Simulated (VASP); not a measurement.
# LaZn (Pm-3m) in VASP: a series of runs

Aim: see how the results for LaZn move with the level of theory and the settings. Levels: PBEsol+D4, PBEsol. Tasks: single point.

All numbers are computed with VASP 6.6.1; they aren't measurements. Logs are shortened: lines on timing, memory, paths and dates and some standing lists are left out, and cuts for length are marked.

**1. The cell of the first run**

Symmetry: Pm-3m, No. 221, cubic system. The conventional cell has a = 3.689 Å, b = 3.689 Å, c = 3.689 Å, α = 90.00°, β = 90.00°, γ = 90.00°. Within 4.2 Å of La (site symmetry m-3m) lie 8 Zn at 3.19 Å and 6 La at 3.69 Å. Zn (site symmetry m-3m) has 8 La at 3.19 Å and 6 Zn at 3.69 Å within 4.2 Å.

**2. Single point, PBEsol+D4**

The input, INCAR:

```
PREC = Accurate
ENCUT = 500
EDIFF = 1E-6
ISMEAR = 0
SIGMA = 0.1
LREAL = F
LASPH = T
NELM = 200
ALGO = Normal
ISIF = 2
LWAVE = F
LCHARG = F
GGA = PS
IVDW = 13
NBANDS = 18
GGA_COMPAT = F
LMAXMIX = 6
```

The input, KPOINTS:

```
regular mesh
0
Gamma
  12 12 12
```

The input, POSCAR:

```
LaZn
1.0
    3.6891764196      0.0000000000      0.0000000000
    0.0000000000      3.6891764196      0.0000000000
    0.0000000000      0.0000000000      3.6891764196
La Zn
1 1
Direct
    0.0000000000      0.0000000000      0.0000000000
    0.5000000000      0.5000000000      0.5000000000
```

Potentials or basis: VASP PAW PBE potentials, release 64 (La, Zn).

On the command line:

```bash
> cat potpaw_PBE.64/La/POTCAR potpaw_PBE.64/Zn/POTCAR > POTCAR
> mpirun -np 1 vasp_std > vasp.out
```

OUTCAR:

```text
PREC = Accurate
   ENCUT = 500
   EDIFF = 1E-6
   ISMEAR = 0
   LREAL = F
   LASPH = T
   NELM = 200
   ISIF = 2
   GGA = PS
   IVDW = 13

 ion  position               nearest neighbor table
   1  0.000  0.000  0.000-   2 3.19   2 3.19   2 3.19   2 3.19   2 3.19   2 3.19   2 3.19   2 3.19

   2  0.500  0.500  0.500-   1 3.19   1 3.19   1 3.19   1 3.19   1 3.19   1 3.19   1 3.19   1 3.19

  LATTYP: Found a simple cubic cell.
 ALAT       =     3.6891764196

  Lattice vectors:

 A1 = (   3.6891764196,   0.0000000000,   0.0000000000)
 A2 = (   0.0000000000,   3.6891764196,   0.0000000000)
 A3 = (   0.0000000000,   0.0000000000,   3.6891764196)

Analysis of symmetry for initial positions (statically):
=====================================================================
 Subroutine PRICEL returns:
 Original cell was already a primitive cell.

 Routine SETGRP: Setting up the symmetry group for a
 simple cubic supercell.

 Subroutine GETGRP returns: Found 48 space group operations
 (whereof 48 operations were pure point group operations)
 out of a pool of 48 trial point group operations.

The static configuration has the point symmetry O_h .

Analysis of symmetry for dynamics (positions and initial velocities):
=====================================================================
 Subroutine PRICEL returns:
 Original cell was already a primitive cell.

 Routine SETGRP: Setting up the symmetry group for a
 simple cubic supercell.

 Subroutine GETGRP returns: Found 48 space group operations
 (whereof 48 operations were pure point group operations)
 out of a pool of 48 trial point group operations.

The dynamic configuration has the point symmetry O_h .

 Subroutine INISYM returns: Found 48 space group operations
 (whereof 48 operations are pure point group operations),
 and found     1 'primitive' translations

----------------------------------------------------------------------------------------

                                     Primitive cell

  volume of cell :      50.2098

  direct lattice vectors                    reciprocal lattice vectors
     3.689176420  0.000000000  0.000000000     0.271063209  0.000000000  0.000000000
     0.000000000  3.689176420  0.000000000     0.000000000  0.271063209  0.000000000
     0.000000000  0.000000000  3.689176420     0.000000000  0.000000000  0.271063209

  length of vectors
     3.689176420  3.689176420  3.689176420     0.271063209  0.271063209  0.271063209

  position of ions in fractional coordinates (direct lattice)
     0.000000000  0.000000000  0.000000000
     0.500000000  0.500000000  0.500000000

  ion indices of the primitive-cell ions
   primitive index   ion index
                 1           1
                 2           2

----------------------------------------------------------------------------------------

 KPOINTS: regular mesh

Automatic generation of k-mesh.
 Grid dimensions read from file:
 generate k-points for:   12   12   12

 Generating k-lattice:

  Cartesian coordinates                     Fractional coordinates (reciprocal lattice)
     0.022588601  0.000000000  0.000000000     0.083333333  0.000000000  0.000000000
     0.000000000  0.022588601  0.000000000     0.000000000  0.083333333  0.000000000
     0.000000000  0.000000000  0.022588601     0.000000000  0.000000000  0.083333333

  Length of vectors
     0.022588601  0.022588601  0.022588601

  Shift w.r.t. Gamma in fractional coordinates (k-lattice)
     0.000000000  0.000000000  0.000000000

 Subroutine IBZKPT returns following result:
 ===========================================

 Found     84 irreducible k-points:

 Following reciprocal coordinates:
            Coordinates               Weight
  0.000000  0.000000  0.000000      1.000000
  0.083333  0.000000  0.000000      6.000000
  0.166667  0.000000  0.000000      6.000000
  0.250000  0.000000  0.000000      6.000000
  0.333333  0.000000  0.000000      6.000000
  0.416667  0.000000  0.000000      6.000000
[... 16 lines left out ...]
  0.333333  0.333333  0.000000     12.000000
  0.416667  0.333333  0.000000     24.000000
 [... further k-points ...]
   k-points           NKPTS =     84   k-points in BZ     NKDIM =     84   number of bands    NBANDS=     18
   number of dos      NEDOS =    301   number of ions     NIONS =      2
   total plane-waves  NPLWV =  21952
   dimension x,y,z NGX =    28 NGY =   28 NGZ =   28
   dimension x,y,z NGXF=    56 NGYF=   56 NGZF=   56
   ions per type =               1   1
   NGX,Y,Z   is equivalent  to a cutoff of  12.62, 12.62, 12.62 a.u.
   NGXF,Y,Z  is equivalent  to a cutoff of  25.24, 25.24, 25.24 a.u.
 SYSTEM =  unknown system
   PREC   = accura    normal or accurate (medium, high low for compatibility)
   ISTART =      0    job   : 0-new  1-cont  2-samecut
   ICHARG =      2    charge: 1-file 2-atom 10-const
   ISPIN  =      1    spin polarized calculation?
   LNONCOLLINEAR =      F non collinear calculations
   LSORBIT =      F    spin-orbit coupling
   LASPH  =      T    aspherical Exc in radial PAW
   ENCUT  =  500.0 eV  36.75 Ry    6.06 a.u.   6.73  6.73  6.73*2*pi/ulx,y,z
   NELM   =    200;   NELMIN=  2; NELMDL= -5     # of ELM steps
   EDIFF  = 0.1E-05   stopping-criterion for ELM
   LREAL  =      F    real-space projection
   EDIFFG = 0.1E-04   stopping-criterion for IOM
   NSW    =      0    number of steps for IOM
   IBRION =     -1    ionic relax: 0-MD 1-quasi-New 2-CG
   NFREE  =      0    steps in history (QN), initial steepest desc. (CG)
   ISIF   =      2    stress and relaxation
   ISYM   =      2    0-nonsym 1-usesym 2-fastsym
   POTIM  = 0.5000    time-step for ionic-motion
   TEBEG  =    0.0;   TEEND  =   0.0 temperature during run
   PSTRESS=    0.0 pullay stress
   NELECT =      23.0000    total number of electrons
   NUPDOWN=      -1.0000    fix difference up-down
   EMIN   =  10.00;   EMAX   =-10.00  energy-range for DOS
   EFERMI =   0.00;   METHOD = LEGACY
   ISMEAR =     0;   SIGMA  =   0.10  broadening in eV -4-tet -1-fermi 0-gaus
   EFERMI_NEDOS =   21; number of points for ismear=-14 and -15
   IALGO  =     38    algorithm
   IMIX   =      4    mixing-type and parameters
     AMIX     =   0.40;   BMIX     =  1.00
     AMIX_MAG =   1.60;   BMIX_MAG =  1.00
  volume/ion in A,a.u.               =      25.10       169.42
  Fermi-wavevector in a.u.,A,eV,Ry     =   1.261986  2.384809 21.668771  1.592610
  Thomas-Fermi vector in A             =   2.395418
   LORBIT       =      0    0 simple, 1 ext, 2 COOP (PROOUT), +10 PAW based schemes
   GGA     = PS    functional components
   LHFCALC =     F    Hartree Fock is set to
   AEXX    =    0.0000 exact exchange contribution
   IVDW    =    13    specifies the selected vdW correction
   LEPSILON=     F    determine dielectric tensor
   LRPA    =     F    only Hartree local field effects (RPA)
 non-spin polarized calculation
 Gauss-broadening in eV      SIGMA  =   0.10
  energy-cutoff  :      500.00
  volume of cell :       50.21
 maximum number of plane-waves:      1328
 NGX is ok and might be reduce to    28
   NGX = 13   NGY = 13   NGZ = 13

 number of electron      23.0000016 magnetization

 Free energy of the ion-electron system (eV)
  ---------------------------------------------------
  ext. energy  EPLUGINS =         0.00000000
  ---------------------------------------------------
  free energy    TOTEN  =        -7.50501503 eV

  energy without entropy =       -7.49792727  energy(sigma->0) =       -7.50147115

 E-fermi :   6.5189     XC(G=0): -10.4800

 val. band max:        6.5054538086   @ k =   0.3333   0.1667   0.1667
 cond. band min:       6.5317888095   @ k =   0.4167   0.0000   0.0000
 fundamental gap:      0.0263350009
 Fermi energy:         6.5188705685

 k-point     1 :       0.0000    0.0000    0.0000
  band No.  band energies     occupation
      1     -26.1629      2.00000
      2      -9.4680      2.00000
      3      -9.4680      2.00000
      4      -9.4680      2.00000
      5      -0.5738      2.00000
      6      -0.5738      2.00000
[... 10 lines left out ...]
     17       8.5975      0.00000
     18       8.5975      0.00000

 k-point     2 :       0.0833    0.0000    0.0000
  band No.  band energies     occupation
      1     -26.1574      2.00000
      2      -9.5418      2.00000
      3      -9.4622      2.00000
      4      -9.4622      2.00000
      5      -0.5701      2.00000
      6      -0.5589      2.00000
[... 10 lines left out ...]
     17       8.6017      0.00000
     18       8.6027      0.00000

 k-point     3 :       0.1667    0.0000    0.0000
  band No.  band energies     occupation
      1     -26.1421      2.00000
      2      -9.7362      2.00000
      3      -9.4461      2.00000
      4      -9.4461      2.00000
      5      -0.5598      2.00000
      6      -0.5189      2.00000
[... 10 lines left out ...]
     17       8.6155      0.00000
     18       8.6155      0.00000

 k-point     4 :       0.2500    0.0000    0.0000
  band No.  band energies     occupation
      1     -26.1211      2.00000
      2      -9.9871      2.00000
      3      -9.4240      2.00000
      4      -9.4240      2.00000
      5      -0.5458      2.00000
      6      -0.4663      2.00000
[... 375 lines left out ...]
      4      -9.3299      2.00000
      5      -0.4987      2.00000
      6      -0.4815      2.00000
[... 10 lines left out ...]
     17       8.7522      0.00000
     18       8.9983      0.00000

 k-point    23 :       0.3333    0.3333    0.0000
  band No.  band energies     occupation
      1     -26.0395      2.00000
      2     -10.1181      2.00000
      3     -10.0739      2.00000
      4      -9.3294      2.00000
      5      -0.5079      2.00000
      6      -0.4867      2.00000
[... 10 lines left out ...]
     17       8.7697      0.00000
     18       8.8703      0.00000

 k-point    24 :       0.4167    0.3333    0.0000
  band No.  band energies     occupation
      1     -26.0245      2.00000
      2     -10.2510      2.00000
      3     -10.0631      2.00000
      4      -9.3115      2.00000
      5      -0.5141      2.00000
      6      -0.4998      2.00000
[... 10 lines left out ...]
     17       8.8094      0.00000
     18       8.9195      0.00000

 [... further k-points ...]

------------------------ aborting loop because EDIFF is reached ----------------------------------------

  DFT-D4 for vdW energy calculation

  Edisp (eV):   -0.35587

  FORCE on cell =-STRESS in cart. coord.  units (eV):
  Direction    XX          YY          ZZ          XY          YZ          ZX
  --------------------------------------------------------------------------------------
  -------------------------------------------------------------------------------------
  Total      -0.36353    -0.36353    -0.36353     0.00000     0.00000    -0.00000
  in kB     -11.60012   -11.60012   -11.60012     0.00000     0.00000    -0.00000
  external pressure =      -11.60 kB  Pullay stress =        0.00 kB

 VOLUME and BASIS-vectors are now :
 -----------------------------------------------------------------------------
  energy-cutoff  :      500.00
  volume of cell :       50.21
      direct lattice vectors                 reciprocal lattice vectors
     3.689176420  0.000000000  0.000000000     0.271063209  0.000000000  0.000000000
     0.000000000  3.689176420  0.000000000     0.000000000  0.271063209  0.000000000
     0.000000000  0.000000000  3.689176420     0.000000000  0.000000000  0.271063209

 POSITION                                       TOTAL-FORCE (eV/Angst)
 -----------------------------------------------------------------------------------
      0.00000      0.00000      0.00000         0.000000      0.000000      0.000000
      1.84459      1.84459      1.84459         0.000000      0.000000      0.000000
 -----------------------------------------------------------------------------------
    total drift:                                0.000000      0.000000      0.000000

  FREE ENERGIE OF THE ION-ELECTRON SYSTEM (eV)
  ---------------------------------------------------
  free  energy   TOTEN  =        -7.8608862811 eV

  energy  without entropy=       -7.8537985249  energy(sigma->0) =       -7.85734240
```

Run time: 53 s. Hardware: 1 thread of Intel Xeon (Emerald Rapids), shared host; peak memory 0.23 GiB.

Results:

```
Free energy                : -7.8609 eV
Pressure                   : -1.2 GPa
Band gap on the k mesh     : zero (an odd number of electrons rules out a gap without spin polarisation)
Dispersion energy per atom : -0.178 eV
```

Levels at points of the mesh, in eV from the Fermi level:
```
           k point  band 8  band 9  band 10  band 11  band 12  band 13  band 14  band 15  band 16  band 17
(0.00, 0.00, 0.00)   -6.93   -6.93    -6.16    -0.46    -0.46     1.91     1.91     1.91     2.08     2.08
(0.50, 0.00, 0.00)   -6.92   -6.89    -3.24    -2.62     0.06     1.18     1.18     1.74     1.99     2.16
(0.50, 0.50, 0.00)   -7.01   -6.81    -4.34     0.37     0.57     0.57     1.87     2.06     2.06     2.46
(0.50, 0.50, 0.50)   -6.80   -6.80    -2.24    -2.24    -2.24    -1.58     2.11     2.11     2.11     2.40
```

Caveat: the PAW data sets were made with another functional, which shifts forces and pressure a little; spin-orbit coupling is left out, which moves the levels of the heavy elements.

**3. Single point, PBEsol**

The input, INCAR:

```
ALGO     = Normal         # electronic algorithm
EDIFF    = 1E-6           # SCF threshold, eV
ENCUT    = 500            # plane-wave cutoff, eV
GGA      = PS             # functional
GGA_COMPAT= False        
ISIF     = 2              # what is computed and relaxed
ISMEAR   = 0              # smearing method
LASPH    = True           # aspherical terms in the spheres
LCHARG   = False          # write CHGCAR
LMAXMIX  = 6              # l up to which the mixer works
LREAL    = False          # projectors in reciprocal space
LWAVE    = False          # write WAVECAR
NBANDS   = 18             # bands
NELM     = 200            # most SCF steps
PREC     = Accurate       # precision mode
SIGMA    = 0.1            # smearing width, eV
```

The input, KPOINTS:

```
k-points
0
Gamma
  12 12 12
```

POSCAR is that of step 2.

Potentials or basis: VASP PAW PBE potentials, release 64 (La, Zn).

On the command line:

```bash
> cat potpaw_PBE.64/La/POTCAR potpaw_PBE.64/Zn/POTCAR > POTCAR
> mpirun -np 1 vasp_std > vasp.out
```

Wall time 95 s (1 thread of Intel Xeon 8481C, shared host); peak memory 0.24 GiB.

Results (log left out):

```
Free energy            : -7.5050 eV
Pressure               : 0.0 GPa
Band gap on the k mesh : zero (an odd number of electrons rules out a gap without spin polarisation)
```

Levels at points of the mesh, in eV from the Fermi level:
```tsv
k point	band 9	band 10	band 11	band 12	band 13	band 14	band 15	band 16
(0.00, 0.00, 0.00)	-6.93	-6.16	-0.46	-0.46	1.91	1.91	1.91	2.08
(0.50, 0.00, 0.00)	-6.89	-3.24	-2.62	0.06	1.18	1.18	1.74	1.99
(0.50, 0.50, 0.00)	-6.81	-4.34	0.37	0.57	0.57	1.87	2.06	2.06
(0.50, 0.50, 0.50)	-6.80	-2.24	-2.24	-2.24	-1.58	2.11	2.11	2.11
```

Caveat: the PAW data sets were made with another functional, which shifts forces and pressure a little; spin-orbit coupling is left out, which moves the levels of the heavy elements.

The gap in the log of VASP goes by the Fermi energy; the results here count the filled bands.